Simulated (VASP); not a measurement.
Computed with PBE GGA, VASP's PBE PAW potentials (set 64) (plane waves; VASP).

VASP input:

**INCAR**
```
ALGO=Normal
EDIFF=1E-6
ENCUT=500
GGA=PE
ICHARG=11
ISMEAR=0
LASPH=.True.
LCHARG=.False.
LREAL=.False.
LWAVE=.False.
NELM=100
PREC=Accurate
SIGMA=0.05
SYSTEM=Na2CN2
```

### POSCAR
```
Na2CN2
1
    2.5323321804    -2.5095680379    -0.0049780908
    2.5323321804     2.5095680379    -0.0049780908
   -1.9018207471     0.0000000000     5.2485751211
Na C N
2 1 2
Direct
  0.3247340165   0.3247340165   0.6900472209
  0.6752659835   0.6752659835   0.3099527791
  0.0000000000   0.0000000000   0.0000000000
  0.1555020599   0.1555020599   0.2274494359
  0.8444979401   0.8444979401   0.7725505641
```

**KPOINTS**
```
k-points along high-symmetry lines
12
Line-mode
Reciprocal
  0.000000   0.000000   0.000000 ! GAMMA
  0.000000   0.000000   0.500000 ! A

  0.000000   0.000000   0.500000 ! A
 -0.442768   0.442768   0.500000 ! I_2

 -0.557232  -0.442768   0.500000 ! I
 -0.500000  -0.500000   0.500000 ! M_2

 -0.500000  -0.500000   0.500000 ! M_2
  0.000000   0.000000   0.000000 ! GAMMA

  0.000000   0.000000   0.000000 ! GAMMA
 -0.500000   0.500000   0.000000 ! Y

 -0.500000   0.000000   0.500000 ! L_2
  0.000000   0.000000   0.000000 ! GAMMA

  0.000000   0.000000   0.000000 ! GAMMA
 -0.500000   0.000000   0.000000 ! V_2
```

POTCAR, in this order: Na_pv C N (PBE.64 set). Program: vasp_std. Read from the step before: CHGCAR.

What VASP printed:

### OSZICAR
```
       N       E                     dE             d eps       ncg     rms          rms(c)
DAV:   1     0.244143229784E+03    0.24414E+03   -0.14914E+04  3024   0.175E+03
DAV:   2    -0.603590078574E+01   -0.25018E+03   -0.24314E+03  3480   0.422E+02
DAV:   3    -0.294313602403E+02   -0.23395E+02   -0.22567E+02  3598   0.131E+02
DAV:   4    -0.301902651044E+02   -0.75890E+00   -0.75613E+00  4044   0.233E+01
DAV:   5    -0.301999343364E+02   -0.96692E-02   -0.96609E-02  3730   0.276E+00
DAV:   6    -0.302001685105E+02   -0.23417E-03   -0.23416E-03  4098   0.444E-01
DAV:   7    -0.302001773417E+02   -0.88312E-05   -0.88312E-05  3794   0.802E-02
DAV:   8    -0.302001777454E+02   -0.40368E-06   -0.40363E-06  4002   0.159E-02
   1 F= -.30200178E+02 E0= -.30200178E+02  d E =-.364461E-14
```

OUTCAR:
```
 val. band max:        1.2561000598   @ k =   0.0000   0.0000   0.5000

 cond. band min:       4.2694256014   @ k =   0.0000   0.0000   0.0000



 k-point     1 :       0.0000    0.0000    0.0000
  band No.  band energies     occupation
      1     -21.3488      2.00000
      2     -21.2693      2.00000
      3     -21.2537      2.00000
      4     -21.2479      2.00000
      5     -21.2185      2.00000
      6     -21.2118      2.00000
      7     -16.3129      2.00000
      8     -14.1433      2.00000
      9      -4.5238      2.00000
     10      -2.6523      2.00000
     11      -2.5529      2.00000
     12      -2.3757      2.00000
     13       0.9649      2.00000
     14       1.0792      2.00000
     15       4.2694      0.00000
     16       7.5454      0.00000
     17       7.8798      0.00000
     18       8.7687      0.00000

 k-point     2 :       0.0000    0.0000    0.0455
  band No.  band energies     occupation
      1     -21.3484      2.00000
      2     -21.2698      2.00000
      3     -21.2537      2.00000
      4     -21.2480      2.00000
      5     -21.2185      2.00000
      6     -21.2117      2.00000
      7     -16.3119      2.00000
      8     -14.1445      2.00000
      9      -4.5149      2.00000
     10      -2.6563      2.00000
     11      -2.5537      2.00000
     12      -2.3858      2.00000
     13       0.9684      2.00000
     14       1.0827      2.00000
     15       4.2815      0.00000
     16       7.5422      0.00000
     17       7.8710      0.00000
     18       8.7288      0.00000

 k-point     3 :       0.0000    0.0000    0.0909
  band No.  band energies     occupation
      1     -21.3474      2.00000
      2     -21.2712      2.00000
      3     -21.2537      2.00000
      4     -21.2482      2.00000
      5     -21.2184      2.00000
      6     -21.2115      2.00000
      7     -16.3091      2.00000
      8     -14.1483      2.00000
      9      -4.4883      2.00000
     10      -2.6694      2.00000
...
```

The density is held fixed in this step, so its total energy and stress have no physical meaning.

The structure comes from a computed database's Na2CN2 entry (C2/m); how it stands against other phases isn't given here. It was relaxed first.
